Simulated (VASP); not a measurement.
Input of a VASP 6.6.1 run:

The input INCAR:

```
SYSTEM = Na3Cd8W
PREC     = Accurate       ! precision mode
ENCUT    = 520            ! plane-wave cutoff, eV
EDIFF    = 1E-6           ! SCF threshold, eV
ISMEAR   = 0              ! smearing method
SIGMA    = 0.1            ! smearing width, eV
LREAL    = .False.        ! projectors in reciprocal space
LASPH    = .True.         ! aspherical terms in the spheres
NELM     = 100            ! most SCF steps
ALGO     = Fast           ! electronic algorithm
ISIF     = 2              ! what is computed and relaxed
LWAVE    = .False.        ! write WAVECAR
LCHARG   = .True.         ! write CHGCAR
GGA      = PE             ! functional
LELF     = .True.         ! ELF
LVHAR    = .True.       
NBANDS   = 78             ! bands
```

The input KPOINTS:

```
regular mesh
0
Gamma
  3 3 2
  0 0 0
```

File POSCAR:

```
Na3Cd8W
1.0
   -4.1209890000     -0.0099260000      4.1066030000
    4.1139270000     -0.0061970000      4.0995410000
    0.0037290000      8.2162200000     -0.0161230000
Cd Na W
8 3 1
Direct
    0.0137775807      0.2547480333      0.6075210291
    0.5027530775      0.7513590655      0.1245792468
    0.2384612289      0.4918306668      0.8666241703
    0.7603289388      0.0178135212      0.3758829992
    0.2493687165      0.0035778729      0.3640734311
    0.7269596374      0.5052989670      0.8749277818
    0.0237160318      0.7297416444      0.6400246846
    0.4960186695      0.2431440398      0.1417674119
    0.0061932953      1.0049369459      0.9871994748
    0.0012178783      0.5040139401      0.2733458285
    0.5384780779      0.0464254259      0.7464260489
    0.4921362855      0.4956651386      0.4961176285
```

Potentials or basis: VASP PAW PBE potentials, release 64 (Cd, Na_pv, W_sv).

The run is started by

```bash
$ cat potpaw_PBE.64/Cd/POTCAR potpaw_PBE.64/Na_pv/POTCAR potpaw_PBE.64/W_sv/POTCAR > POTCAR
$ mpirun -np 1 vasp_std > vasp.out
```

(1) Estimate the largest force.

(2) Estimate the band gap on the k mesh.

(3) Estimate the pressure.

## Answers

(1) 1.626 eV/Å.

(2) none (metal or under the smearing width).

(3) 0.6 GPa.

Caveat: the k mesh is coarse (spacing up to 0.38 Å⁻¹), so the values aren't converged.

Time and hardware: the PBE single point behind this (12 atoms in its input) needed 3 min of wall time on one MPI rank of Intel Xeon 6975P-C (Granite Rapids). The host was shared with other jobs, which can slow a run.
